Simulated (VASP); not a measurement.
# A VASP study of LuNi2B2C (optB86b-vdW + U): structure first, properties next

What structure does LuNi2B2C take at this level, and what are its properties? The steps: magnetic order: ferromagnetic, magnetic order: antiferromagnetic within the cell, magnetic order: antiferromagnetic, q = (0, 0, 1/2), magnetic order: antiferromagnetic, q = (1/2, 1/2, 1/2), magnetic order: antiferromagnetic, q = (1/2, 0, 0), the orders side by side, relaxing cell and atoms (optB86b-vdW + U), second relaxation, single point with fields (optB86b-vdW + U), band structure (optB86b-vdW + U), total and projected DOS (optB86b-vdW + U), field gradients at the nuclei (optB86b-vdW + U), volume scan with optB86b-vdW + U, fit for optB86b-vdW + U and ionic relaxation at fixed cell (optB86b-vdW + U), changed input. The start is a computed cell from the Materials Project.

Calculated with VASP 6.6.1; optB86b-vdW, DFT+U (Ni d 5 eV), spin-polarised from a ferromagnetic start, 4f electrons in the core; plane waves and PAW (Lu_3, Ni, B, C), in the first sound run; inputs show where later runs differ.

## Step 1: The structure

Symmetry: I4/mmm, No. 139, tetragonal system. The conventional cell has a = 3.466 Å, b = 3.466 Å, c = 10.546 Å, α = 90.00°, β = 90.00°, γ = 90.00°. Nearest to Lu lie 4 C at 2.45 Å and 8 B at 2.87 Å. Nearest to Ni lie 4 B at 2.08 Å. Nearest to B lie 1 C at 1.49 Å and 4 Ni at 2.08 Å and 4 Lu at 2.87 Å. Nearest to C lie 2 B at 1.49 Å and 4 Lu at 2.45 Å. Farther neighbours are not listed.

## Step 2: Magnetic order: ferromagnetic

The properties of a magnet depend on its order, so a few collinear patterns are compared first on the cell as listed, beginning with all moments parallel. optB86b-vdW pairs nonlocal correlation with a less repulsive exchange of B86b form. LUSE_VDW switches on a nonlocal correlation term for dispersion. A Hubbard U penalises fractional filling of the localised shell, which semilocal functionals favour.

INCAR reads:

```
SYSTEM = LuNi2B2C
PREC = Accurate
ENCUT = 520
EDIFF = 1E-06
NELM = 100
ISMEAR = 0
SIGMA = 0.05
LREAL = .FALSE.
ALGO = Normal
GGA = MK
AGGAC = 0
LUSE_VDW = .TRUE.
PARAM1 = 0.1234
PARAM2 = 1
LASPH = .TRUE.
NBANDS = 30
ISPIN = 2
MAGMOM = 0 1 1 0 0 0
LDAU = .TRUE.
LDAUTYPE = 2
LDAUL = -1 2 -1 -1
LDAUU = 0 5 0 0
LDAUJ = 0 0 0 0
LDAUPRINT = 1
LMAXMIX = 4
LORBIT = 11
LWAVE = .FALSE.
LCHARG = .FALSE.
KPAR = 8
ISIF = 2
```

POSCAR reads:

```
LuNi2B2C
1.0
    0.0000000000     -3.4660160000      0.0000000000
   -3.4660160000      0.0000000000      0.0000000000
    1.7330080000     -1.7330080000     -5.2731900000
Lu Ni B C
1 2 2 1
Direct
    0.0000000000      0.0000000000      0.0000000000
    0.7500000000      0.7500000000      0.5000000000
    0.2500000000      0.2500000000      0.5000000000
    0.3590180000      0.6409820000      0.2819640000
    0.6409820000      0.3590180000      0.7180360000
    0.5000000000      0.5000000000      0.0000000000
```

KPOINTS reads:

```
Automatic mesh
0
Gamma
7 7 7
0 0 0
```

The projector-augmented-wave data sets are Lu_3, Ni, B and C (PBE family, release 64).

Started as:

```bash
> mpirun -np 8 vasp_std
```

The program printed:

```text
[banner, memory and clock lines left out]
running    8 mpi-ranks, on    1 nodes
 distrk:  each k-point on    1 cores,    8 groups
 distr:  one band on    1 cores,    1 groups

 POSCAR found type information on POSCAR LuNiB C
 POSCAR found :  4 types and       6 ions
|                                                                             |
|           W    W    AA    RRRRR   N    N  II  N    N   GGGG   !!!           |
|           W    W   A  A   R    R  NN   N  II  NN   N  G    G  !!!           |
|           W    W  A    A  R    R  N N  N  II  N N  N  G       !!!           |
|           W WW W  AAAAAA  RRRRR   N  N N  II  N  N N  G  GGG   !            |
|           WW  WW  A    A  R   R   N   NN  II  N   NN  G    G                |
|           W    W  A    A  R    R  N    N  II  N    N   GGGG   !!!           |
|                                                                             |
|     For optimal performance we recommend to set                             |
|       NCORE = 2 up to number-of-cores-per-socket                            |
|     NCORE specifies how many cores store one orbital (NPAR=cpu/NCORE).      |
|     This setting can greatly improve the performance of VASP for DFT.       |
|     The default, NCORE=1 might be grossly inefficient on modern             |
|     multi-core architectures or massively parallel machines. Do your        |
|     Unfortunately you need to use the default for GW and RPA                |
|     calculations (for HF NCORE is supported but not extensively tested      |
|     yet).                                                                   |
|                                                                             |

|                                                                             |
|               ----> ADVICE to this user running VASP <----                  |
|                                                                             |
|     You have switched on vdW-DFT.                                           |
|     This routine was written and supplied by Jiri Klimes. We recommend      |
|     that you carefully read and cite the following publications:            |
|       J. Klimes, D.R. Bowler, A. Michelides                                 |
|          J. Phys.: Cond Matt. 22 022201 (2010)                              |
|       J. Klimes, D.R. Bowler, A. Michelides                                 |
|          Phys. Rev. B. 83, 195131 (2011)                                    |
|     and references therein.                                                 |
|                                                                             |

|                                                                             |
|               ----> ADVICE to this user running VASP <----                  |
|                                                                             |
|     You enforced a specific xc type in the INCAR file but a different       |
|     [... a line on the potential file left out ...]
|     I HOPE YOU KNOW WHAT YOU ARE DOING!                                     |
|                                                                             |

 LDA part: xc-table for (Slater+PW92), standard interpolation
 POSCAR, INCAR and KPOINTS ok, starting setup
 FFT: planning ... GRIDC
 FFT: planning ... GRID_SOFT
 FFT: planning ... GRID
 WAVECAR not read
 entering main loop
       N       E                     dE             d eps       ncg     rms          rms(c)
DAV:   1     0.237042890675E+03    0.23704E+03   -0.17054E+04  7092   0.157E+03
DAV:   2    -0.112336219369E+02   -0.24828E+03   -0.23547E+03  7578   0.498E+02
DAV:   3    -0.312849072316E+02   -0.20051E+02   -0.19552E+02  7722   0.130E+02
DAV:   4    -0.318380389729E+02   -0.55313E+00   -0.55044E+00  7352   0.160E+01
DAV:   5    -0.318499234438E+02   -0.11884E-01   -0.11852E-01  6438   0.233E+00    0.332E+01
DAV:   6    -0.384541518032E+02   -0.66042E+01   -0.88804E+01  7484   0.149E+02    0.375E+01
DAV:   7    -0.252951029927E+02    0.13159E+02   -0.38626E+01  7576   0.960E+01    0.147E+01
DAV:   8    -0.255020321070E+02   -0.20693E+00   -0.62055E+00  8720   0.282E+01    0.111E+01
DAV:   9    -0.254031550559E+02    0.98877E-01   -0.17650E+00  7414   0.181E+01    0.393E+00
DAV:  10    -0.253838782754E+02    0.19277E-01   -0.12755E-01  7504   0.429E+00    0.161E+00
DAV:  11    -0.253704863627E+02    0.13392E-01   -0.32338E-02  7764   0.235E+00    0.817E-01
DAV:  12    -0.253700171901E+02    0.46917E-03   -0.71428E-03  8802   0.607E-01    0.427E-01
DAV:  13    -0.253694366734E+02    0.58052E-03   -0.10811E-03  8482   0.432E-01    0.181E-01
DAV:  14    -0.253693072893E+02    0.12938E-03   -0.45544E-04  8226   0.266E-01    0.491E-02
DAV:  15    -0.253693152026E+02   -0.79133E-05   -0.71327E-05  6932   0.606E-02    0.251E-02
DAV:  16    -0.253693233904E+02   -0.81877E-05   -0.32731E-05  8542   0.694E-02    0.163E-02
DAV:  17    -0.253693240139E+02   -0.62357E-06   -0.55291E-06  5340   0.208E-02
   1 F= -.25369324E+02 E0= -.25366954E+02  d E =-.474030E-02  mag=     0.0008
```

Elapsed: 69 s, on 8 MPI ranks of Intel Xeon 6975P-C (Granite Rapids), shared host; peak memory 4.4 GiB; 9 min of CPU time.

Lines that name or quote the potential files are left out of all logs, and their timing lines are given in words.

From OUTCAR (step 2):

```text
ion  position               nearest neighbor table
   1  0.000  0.000  0.000-   6 2.45   6 2.45   6 2.45   6 2.45   5 2.87   5 2.87   5 2.87   5 2.87
                             4 2.87   4 2.87   4 2.87   4 2.87   3 3.16   2 3.16   3 3.16   2 3.16
   2  0.750  0.750  0.500-   4 2.08   5 2.08   4 2.08   5 2.08   3 2.45   3 2.45   3 2.45   3 2.45
                             1 3.16   1 3.16   1 3.16   1 3.16
   3  0.250  0.250  0.500-   4 2.08   5 2.08   4 2.08   5 2.08   2 2.45   2 2.45   2 2.45   2 2.45
                             1 3.16   1 3.16   1 3.16   1 3.16
   4  0.359  0.641  0.282-   6 1.49   2 2.08   3 2.08   3 2.08   2 2.08   1 2.87   1 2.87   1 2.87
                             1 2.87
   5  0.641  0.359  0.718-   6 1.49   2 2.08   3 2.08   3 2.08   2 2.08   1 2.87   1 2.87   1 2.87
                             1 2.87
   6  0.500  0.500  0.000-   4 1.49   5 1.49   1 2.45   1 2.45   1 2.45   1 2.45

  LATTYP: Found a body centered tetragonal cell.
 ALAT       =     3.4660160000
 C/A-ratio  =     3.0427961094

 Subroutine GETGRP returns: Found 16 space group operations
 (whereof 16 operations were pure point group operations)

The static configuration has the point symmetry D_4h.

 Found     40 irreducible k-points:

   k-points           NKPTS =     40   k-points in BZ     NKDIM =     40   number of bands    NBANDS=     30

   dimension x,y,z NGX =    28 NGY =   28 NGZ =   48
   dimension x,y,z NGXF=    56 NGYF=   56 NGZF=   96

   ENCUT  =  520.0 eV  38.22 Ry    6.18 a.u.   6.44  6.44 10.81*2*pi/ulx,y,z

   NELECT =      39.0000    total number of electrons

 k-points in reciprocal lattice and weights: Automatic mesh
   0.00000000  0.00000000  0.00000000       0.003
   0.14285714  0.00000000  0.00000000       0.023
   0.28571429  0.00000000  0.00000000       0.023
   0.42857143  0.00000000  0.00000000       0.023
   0.14285714  0.14285714  0.00000000       0.012
   0.28571429  0.14285714  0.00000000       0.047
   0.42857143  0.14285714  0.00000000       0.047
  -0.42857143  0.14285714 -0.00000000       0.047
  -0.28571429  0.14285714 -0.00000000       0.047
[...]
0.00000000  0.00000000  0.42857143       0.006
  -0.14285714  0.00000000  0.42857143       0.012

atom =   2  type =  2  l = 2

 onsite density matrix

spin component  1

  0.8524 -0.0000  0.0000 -0.0000  0.0000
 -0.0000  0.8502 -0.0000  0.0000 -0.0000
  0.0000 -0.0000  0.9111 -0.0000  0.0000
 -0.0000  0.0000 -0.0000  0.8502 -0.0000
  0.0000 -0.0000  0.0000 -0.0000  0.8917

spin component  2

  0.8523 -0.0000  0.0000 -0.0000  0.0000
 -0.0000  0.8500 -0.0000  0.0000 -0.0000
  0.0000 -0.0000  0.9111 -0.0000  0.0000
 -0.0000  0.0000 -0.0000  0.8500 -0.0000
  0.0000 -0.0000  0.0000 -0.0000  0.8916

 occupancies and eigenvectors

  o =  0.8500  v =  0.0000  0.0000  0.0000  0.0000  0.0000  0.0000  0.9600 -0.0000  0.2800 -0.0000      0.0000  0.0000  0.0000  0.0000  0.0000  0.0000  0.0000  0.0000  0.0000  0.0000
  o =  0.8500  v =  0.0000  0.0000  0.0000  0.0000  0.0000  0.0000  0.2800 -0.0000 -0.9600  0.0000      0.0000  0.0000  0.0000  0.0000  0.0000  0.0000  0.0000  0.0000  0.0000  0.0000
  o =  0.8502  v =  0.0000  0.9868  0.0000  0.1619 -0.0000  0.0000  0.0000  0.0000  0.0000  0.0000      0.0000  0.0000  0.0000  0.0000  0.0000  0.0000  0.0000  0.0000  0.0000  0.0000
  o =  0.8502  v =  0.0000  0.1619 -0.0000 -0.9868  0.0000  0.0000  0.0000  0.0000  0.0000  0.0000      0.0000  0.0000  0.0000  0.0000  0.0000  0.0000  0.0000  0.0000  0.0000  0.0000
  o =  0.8523  v =  0.0000  0.0000  0.0000  0.0000  0.0000  1.0000  0.0000  0.0000  0.0000  0.0000      0.0000  0.0000  0.0000  0.0000  0.0000  0.0000  0.0000  0.0000  0.0000  0.0000
  o =  0.8524  v =  1.0000  0.0000  0.0000  0.0000  0.0000  0.0000  0.0000  0.0000  0.0000  0.0000      0.0000  0.0000  0.0000  0.0000  0.0000  0.0000  0.0000  0.0000  0.0000  0.0000
  o =  0.8916  v =  0.0000  0.0000  0.0000  0.0000  0.0000  0.0000 -0.0000 -0.0000 -0.0000 -1.0000      0.0000  0.0000  0.0000  0.0000  0.0000  0.0000  0.0000  0.0000  0.0000  0.0000
  o =  0.8917  v =  0.0000 -0.0000 -0.0000 -0.0000 -1.0000  0.0000  0.0000  0.0000  0.0000  0.0000      0.0000  0.0000  0.0000  0.0000  0.0000  0.0000  0.0000  0.0000  0.0000  0.0000
  o =  0.9111  v =  0.0000  0.0000  0.0000  0.0000  0.0000  0.0000  0.0000  1.0000 -0.0000 -0.0000      0.0000  0.0000  0.0000  0.0000  0.0000  0.0000  0.0000  0.0000  0.0000  0.0000
  o =  0.9111  v =  0.0000 -0.0000  1.0000 -0.0000 -0.0000  0.0000  0.0000  0.0000  0.0000  0.0000      0.0000  0.0000  0.0000  0.0000  0.0000  0.0000  0.0000  0.0000  0.0000  0.0000

atom =   3  type =  2  l = 2

 onsite density matrix

spin component  1

  0.8524 -0.0000  0.0000 -0.0000  0.0000
 -0.0000  0.8502  0.0000  0.0000  0.0000
  0.0000  0.0000  0.9111 -0.0000 -0.0000
 -0.0000  0.0000 -0.0000  0.8502  0.0000
  0.0000  0.0000 -0.0000  0.0000  0.8917

spin component  2

  0.8523 -0.0000  0.0000 -0.0000  0.0000
 -0.0000  0.8500  0.0000  0.0000  0.0000
  0.0000  0.0000  0.9111 -0.0000 -0.0000
 -0.0000  0.0000 -0.0000  0.8500  0.0000
  0.0000  0.0000 -0.0000  0.0000  0.8916

 occupancies and eigenvectors

  o =  0.8500  v =  0.0000  0.0000  0.0000  0.0000  0.0000  0.0000 -0.5242  0.0000  0.8516  0.0000      0.0000  0.0000  0.0000  0.0000  0.0000  0.0000  0.0000  0.0000  0.0000  0.0000
  o =  0.8500  v =  0.0000  0.0000  0.0000  0.0000  0.0000  0.0000  0.8516  0.0000  0.5242  0.0000      0.0000  0.0000  0.0000  0.0000  0.0000  0.0000  0.0000  0.0000  0.0000  0.0000
  o =  0.8502  v =  0.0000  0.4141  0.0000  0.9102  0.0000  0.0000  0.0000  0.0000  0.0000  0.0000      0.0000  0.0000  0.0000  0.0000  0.0000  0.0000  0.0000  0.0000  0.0000  0.0000
  o =  0.8502  v =  0.0000  0.9102 -0.0000 -0.4141  0.0000  0.0000  0.0000  0.0000  0.0000  0.0000      0.0000  0.0000  0.0000  0.0000  0.0000  0.0000  0.0000  0.0000  0.0000  0.0000
  o =  0.8523  v =  0.0000  0.0000  0.0000  0.0000  0.0000  1.0000  0.0000  0.0000  0.0000  0.0000      0.0000  0.0000  0.0000  0.0000  0.0000  0.0000  0.0000  0.0000  0.0000  0.0000
  o =  0.8524  v =  1.0000  0.0000  0.0000  0.0000  0.0000  0.0000  0.0000  0.0000  0.0000  0.0000      0.0000  0.0000  0.0000  0.0000  0.0000  0.0000  0.0000  0.0000  0.0000  0.0000
  o =  0.8916  v =  0.0000  0.0000  0.0000  0.0000  0.0000  0.0000 -0.0000  0.0000 -0.0000  1.0000      0.0000  0.0000  0.0000  0.0000  0.0000  0.0000  0.0000  0.0000  0.0000  0.0000
  o =  0.8917  v =  0.0000 -0.0000  0.0000  0.0000  1.0000  0.0000  0.0000  0.0000  0.0000  0.0000      0.0000  0.0000  0.0000  0.0000  0.0000  0.0000  0.0000  0.0000  0.0000  0.0000
  o =  0.9111  v =  0.0000  0.0000  0.0000  0.0000  0.0000  0.0000  0.0000 -1.0000  0.0000  0.0000      0.0000  0.0000  0.0000  0.0000  0.0000  0.0000  0.0000  0.0000  0.0000  0.0000
  o =  0.9111  v =  0.0000 -0.0000 -1.0000  0.0000  0.0000  0.0000  0.0000  0.0000  0.0000  0.0000      0.0000  0.0000  0.0000  0.0000  0.0000  0.0000  0.0000  0.0000  0.0000  0.0000

 average (electrostatic) potential at core
       1 -28.4004       2 -83.3519       3 -83.3519       4 -26.2585       5 -26.2585
       6 -47.6984

 E-fermi :   6.7496

 spin component 1
 k-point     1 :       0.0000    0.0000    0.0000
  band No.  band energies     occupation
    ...
     17       5.3931      1.00000
     18       6.0783      1.00000
     19       6.3535      1.00000
     20       6.3535      1.00000
     21       6.4778      1.00000
     22       6.8380      0.00617
     23      10.9590      0.00000
     24      11.0781      0.00000
     25      11.2092      0.00000
     26      13.1464      0.00000
    ...

 k-point     2 :       0.1429    0.0000    0.0000
  band No.  band energies     occupation
    ...
     15       4.6757      1.00000
     16       5.0186      1.00000
     17       5.0801      1.00000
     18       5.5722      1.00000
     19       5.7571      1.00000
     20       7.0455      0.00000
     21       7.0468      0.00000
     22       7.4461      0.00000
     23      10.8768      0.00000
     24      11.8717      0.00000
    ...

 k-point     3 :       0.2857    0.0000    0.0000
  band No.  band energies     occupation
    ...
     15       4.4023      1.00000
     16       4.6008      1.00000
     17       4.7485      1.00000
     18       4.9636      1.00000
     19       4.9849      1.00000
     20       7.1430      0.00000
     21       8.0787      0.00000
     22       9.0792      0.00000
     23       9.8887      0.00000
     24      11.4344      0.00000
    ...

 k-point     4 :       0.4286    0.0000    0.0000
  band No.  band energies     occupation
    ...
     15       4.2357      1.00000
     16       4.2838      1.00000
     17       4.3400      1.00000
     18       4.4019      1.00000
     19       4.7099      1.00000
     20       7.3800      0.00000
     21       8.5429      0.00000
     22       9.2964      0.00000
     23      11.0991      0.00000
     24      11.1157      0.00000
    ...

 k-point     5 :       0.1429    0.1429    0.0000
  band No.  band energies     occupation
    ...
     16       4.7064      1.00000
     17       5.0056      1.00000
     18       5.1150      1.00000
     19       5.9211      1.00000
     20       6.6944      0.94070
     21       7.3010      0.00000
     22       8.2699      0.00000
     23      10.8888      0.00000
     24      11.3905      0.00000
     25      11.7108      0.00000
    ...

 k-point     6 :       0.2857    0.1429    0.0000
  band No.  band energies     occupation
    ...
     15       4.2411      1.00000
     16       4.5607      1.00000
     17       4.7034      1.00000
     18       4.7466      1.00000
     19       5.3863      1.00000
     20       6.9682      0.00000
     21       7.4812      0.00000
     22       9.7244      0.00000
     23      10.3653      0.00000
     24      11.3552      0.00000
    ...

Total vdW correction in eV:      5.9318655

  Total       -2.9917591     -2.9917591     -2.9688168      0.0000000      0.0000000      0.0000000
  in kB      -75.6663282    -75.6663282    -75.0860809      0.0000000      0.0000000      0.0000000
  external PRESSURE =     -75.4729124 kB  Pullay stress =       0.0000000 kB

  energy-cutoff  :      520.00
  volume of cell :       63.35
      direct lattice vectors                 reciprocal lattice vectors
     0.000000000 -3.466016000  0.000000000     0.000000000 -0.288515691  0.094819265
    -3.466016000  0.000000000  0.000000000    -0.288515691  0.000000000 -0.094819265
     1.733008000 -1.733008000 -5.273190000     0.000000000  0.000000000 -0.189638530

 POSITION                                       TOTAL-FORCE (eV/Angst)
 -----------------------------------------------------------------------------------
      0.00000      0.00000      0.00000        -0.000000      0.000000      0.000000
     -1.73301     -3.46602     -2.63659         0.000000      0.000000      0.000000
      0.00000     -1.73301     -2.63659        -0.000000     -0.000000      0.000000
     -1.73301     -1.73301     -1.48685         0.000000     -0.000000     -0.837046
      0.00000     -3.46602     -3.78634        -0.000000      0.000000      0.837046
     -1.73301     -1.73301      0.00000        -0.000000      0.000000      0.000000
 -----------------------------------------------------------------------------------
    total drift:                               -0.000000     -0.000000     -0.000000

  FREE ENERGIE OF THE ION-ELECTRON SYSTEM (eV)
  ---------------------------------------------------
  free  energy   TOTEN  =       -25.3693240139 eV

  energy  without entropy=      -25.3645837151  energy(sigma->0) =      -25.36695386

Total vdW correction in eV:      5.9320631

 total charge
# of ion       s       p       d       tot
------------------------------------------
    1        0.327   6.660   1.132   8.119
    2        0.507   0.577   8.674   9.758
    3        0.507   0.577   8.674   9.758
    4        0.702   1.194   0.000   1.895
    5        0.702   1.194   0.000   1.895
    6        0.884   1.696   0.000   2.580
--------------------------------------------------
tot          3.628  11.896  18.481  34.005

 magnetization (x)
# of ion       s       p       d       tot
------------------------------------------
    1        0.000   0.000   0.000   0.000
    2        0.000   0.000   0.001   0.001
    3        0.000   0.000   0.001   0.001
    4        0.000  -0.000   0.000   0.000
    5        0.000  -0.000   0.000   0.000
    6        0.000  -0.000   0.000  -0.000
--------------------------------------------------
tot          0.000   0.000   0.001   0.001

[... 6 further parts left out ...]
```

The data set Lu_3 holds the 4f electrons frozen in the core, so no f bands or f moments appear. A U on the itinerant d states of such a compound is hard to justify; it moves the bands at the Fermi level. The PAW data sets were made with PBE, which is usual practice but a small mismatch for other functionals. At this level the cell is under a tension of 7.5 GPa, so at these settings it is away from equilibrium.

This step gave:

```
SCF cycles                                        : 17
electrons                                         : 39
bands                                             : 30
irreducible k-points                              : 40
symmetry operations                               : 16
free energy (TOTEN)                               : -25.37 eV
energy at zero smearing                           : -25.37 eV
Fermi energy                                      : 6.750 eV
pressure                                          : -7.547 GPa
moment of the cell, from the last line of the log : 0 μB
metallic                                          : yes
```

Spin moment in the PAW sphere by atom:

```csv
atom,spin moment in the PAW sphere (μB)
Lu1,0.0000
Ni2,0.0010
Ni3,0.0010
B4,0.0000
B5,0.0000
C6,0.0000
```

(Continued in part 2 of 14.)

[Lines on the potential files, build, host, timing and source positions are cut from VASP's logs without a mark.]

[Logs are printed without paths, hosts, clocks, repeated set-up lines and the standing remarks that a program may print on its own settings, such as how far it seeks lower states.]

[Hosts, paths, dates, database ids (printed as entryN), source tags and the programs' standing remarks are cut or masked in the printed files.]

[A measured line is paired with the nearest computed mode of its activity, which favours agreement.]

[In band tables of VASP the shares of atoms and orbitals are scaled to a sum of 1 inside the atoms' spheres.]
